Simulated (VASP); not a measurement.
Computed with LDA (Ceperley-Alder, Perdew-Zunger), VASP's LDA PAW potentials (set 64) (plane waves; VASP 6.6.1).

VASP ran on this input.

### INCAR
```
# general
SYSTEM  = GaAs
PREC    = Accurate
ENCUT   = 500
LREAL   = .FALSE.   # projection in real space or not
LASPH   = .TRUE.

# electronic loop
EDIFF   = 1E-6   # SCF stop (eV)
NELM    = 100
ALGO    = Normal
LMAXMIX = 4   # l cut-off of mixed one-centre charges

# smearing
ISMEAR  = 0   # Gaussian
SIGMA   = 0.05   # width (eV)

# ions
IBRION  = 2
NSW     = 40   # most ionic steps
ISIF    = 3
EDIFFG  = -0.02
PSTRESS = 450

# output
LWAVE   = .FALSE.
LCHARG  = .FALSE.
```

File KPOINTS:
```
Automatic mesh
0
Gamma
9 9 9
0 0 0
```

POSCAR:
```
GaAs
1.0
  0.0000000000   2.5941157404   2.5941157404
  2.5941157404   0.0000000000   2.5941157404
  2.5941157404   2.5941157404   0.0000000000
Ga As
1 1
Cart
  0.0000000000   0.0000000000   0.0000000000
  1.2970578702   1.2970578702   1.2970578702
```

POTCAR, in this order: Ga_d As (LDA.64 set). Program: vasp_std.

Output of the run:

**OSZICAR**
```
       N       E                     dE             d eps       ncg     rms          rms(c)
DAV:   1     0.797831152233E+02    0.79783E+02   -0.91921E+03   934   0.201E+03
DAV:   2    -0.354293613055E+01   -0.83326E+02   -0.80474E+02   975   0.328E+02
DAV:   3    -0.921391883499E+01   -0.56710E+01   -0.56443E+01  1155   0.744E+01
DAV:   4    -0.929047890325E+01   -0.76560E-01   -0.76540E-01  1008   0.949E+00
DAV:   5    -0.929176756808E+01   -0.12887E-02   -0.12886E-02  1134   0.110E+00    0.411E+00
DAV:   6    -0.902152053265E+01    0.27025E+00   -0.30645E-01  1435   0.134E+01    0.246E+00
DAV:   7    -0.894775029271E+01    0.73770E-01   -0.13984E-01  1107   0.360E+00    0.562E-01
DAV:   8    -0.894535123739E+01    0.23991E-02   -0.13751E-02  1065   0.165E+00    0.247E-01
DAV:   9    -0.894518992426E+01    0.16131E-03   -0.97506E-04  1073   0.285E-01    0.374E-02
DAV:  10    -0.894517572266E+01    0.14202E-04   -0.91555E-05  1229   0.187E-01    0.164E-02
DAV:  11    -0.894517903687E+01   -0.33142E-05   -0.11178E-05  1071   0.561E-02    0.555E-03
DAV:  12    -0.894517885161E+01    0.18526E-06   -0.82215E-07   610   0.162E-02
   1 F= 0.86100370E+00 E0= 0.86100370E+00  d E =0.861004E+00
       N       E                     dE             d eps       ncg     rms          rms(c)
DAV:   1    -0.174221161906E+02   -0.84769E+01   -0.10360E+02  1195   0.208E+02    0.222E+01
DAV:   2    -0.794908572902E+01    0.94730E+01   -0.33961E+01  1140   0.296E+02    0.689E+00
DAV:   3    -0.649725065844E+01    0.14518E+01   -0.20665E+00  1040   0.308E+01    0.414E+00
DAV:   4    -0.602029672602E+01    0.47695E+00   -0.39419E-01  1216   0.748E+00    0.182E+00
DAV:   5    -0.601569204319E+01    0.46047E-02   -0.14759E-02  1253   0.198E+00    0.148E+00
DAV:   6    -0.600267113999E+01    0.13021E-01   -0.19920E-02  1459   0.507E+00    0.768E-02
DAV:   7    -0.600285029734E+01   -0.17916E-03   -0.24506E-03   955   0.613E-01    0.180E-02
DAV:   8    -0.600285484884E+01   -0.45515E-05   -0.12556E-04  1361   0.324E-01    0.367E-02
DAV:   9    -0.600284989292E+01    0.49559E-05   -0.27246E-05  1377   0.151E-01    0.937E-03
DAV:  10    -0.600285007869E+01   -0.18577E-06   -0.17306E-06   904   0.145E-02
   2 F= 0.16404078E+01 E0= 0.16405547E+01  d E =0.779404E+00
       N       E                     dE             d eps       ncg     rms          rms(c)
DAV:   1    -0.135651065641E+02   -0.75623E+01   -0.75288E+01  1165   0.286E+02    0.126E+01
DAV:   2    -0.969226293404E+01    0.38728E+01   -0.55110E+00  1150   0.528E+01    0.615E+00
DAV:   3    -0.855597232280E+01    0.11363E+01   -0.17370E+00  1185   0.340E+01    0.926E-01
DAV:   4    -0.846162745251E+01    0.94345E-01   -0.27046E-01  1106   0.136E+01    0.479E-01
DAV:   5    -0.845507727568E+01    0.65502E-02   -0.35314E-02  1153   0.537E+00    0.303E-01
DAV:   6    -0.845254152142E+01    0.25358E-02   -0.73675E-03  1120   0.204E+00    0.876E-02
DAV:   7    -0.845197197024E+01    0.56955E-03   -0.36547E-03  1205   0.187E+00    0.257E-02
DAV:   8    -0.845197649997E+01   -0.45297E-05   -0.50184E-04  1146   0.488E-01    0.274E-02
DAV:   9    -0.845197814198E+01   -0.16420E-05   -0.38265E-05  1085   0.107E-01    0.645E-03
DAV:  10    -0.845197757144E+01    0.57054E-06   -0.38845E-06   900   0.541E-02
   3 F= 0.74584739E+00 E0= 0.74584739E+00  d E =-.115156E+00
       N       E                     dE             d eps       ncg     rms          rms(c)
DAV:   1    -0.841772638255E+01    0.34252E-01   -0.32506E-02  1210   0.462E+00    0.303E-01
DAV:   2    -0.841561455382E+01    0.21118E-02   -0.37358E-03  1140   0.204E+00    0.133E-01
DAV:   3    -0.841511064331E+01    0.50391E-03   -0.42702E-04  1200   0.581E-01    0.341E-02
DAV:   4    -0.841505170912E+01    0.58934E-04   -0.60893E-05  1164   0.121E-01    0.848E-03
DAV:   5    -0.841504755043E+01    0.41587E-05   -0.19869E-06   828   0.232E-02    0.397E-03
DAV:   6    -0.841504703508E+01    0.51534E-06   -0.64823E-07   460   0.125E-02
   4 F= 0.74525908E+00 E0= 0.74525908E+00  d E =-.115745E+00
```

File OUTCAR:
```
------------------------ aborting loop because EDIFF is reached ----------------------------------------
  FORCE on cell =-STRESS in cart. coord.  units (eV):
  Direction    XX          YY          ZZ          XY          YZ          ZX
  --------------------------------------------------------------------------------------
  Total        9.1270280      9.1270280      9.1270280      0.0000000      0.0000000      0.0000000
  in kB      448.3652124    448.3652124    448.3652124      0.0000000      0.0000000      0.0000000
  external PRESSURE =      -1.6347876 kB  Pullay stress =     450.0000000 kB
  volume of cell :       32.61
      direct lattice vectors                 reciprocal lattice vectors
     0.000000000  2.535864360  2.535864360    -0.197171429  0.197171429  0.197171429
     2.535864360  0.000000000  2.535864360     0.197171429 -0.197171429  0.197171429
     2.535864360  2.535864360  0.000000000     0.197171429  0.197171429 -0.197171429
  FREE ENERGIE OF THE ION-ELECTRON SYSTEM (eV)
  ---------------------------------------------------
  free  energy   TOTEN  =        -8.4150470351 eV

  energy  without entropy=       -8.4150470351  energy(sigma->0) =       -8.41504704
  enthalpy is  TOTEN    =         0.7452590835 eV   P V=        9.1603061186

 reached required accuracy - stopping structural energy minimisation
```
(Selected blocks of OUTCAR.)

**CONTCAR**
```
GaAs
   1.00000000000000
     0.0000000000000000    2.5358643601911615    2.5358643601911615
     2.5358643601911615    0.0000000000000000    2.5358643601911615
     2.5358643601911615    2.5358643601911615    0.0000000000000000
  Ga              As
     1     1
Direct
     0.0000000000000000    0.0000000000000000    0.0000000000000000
     0.2500000000000000    0.2500000000000000    0.2500000000000000
```

Energy and stress use the plane-wave basis of the starting cell.

The compound is GaAs in the zinc blende structure. This run relaxes it under an external pressure of 45 GPa. Real GaAs turns into denser, metallic phases well below this pressure, so the cell is a hypothetical continuation of zinc blende, not the stable phase. Symmetry was kept, so distortions that lower it aren't found.
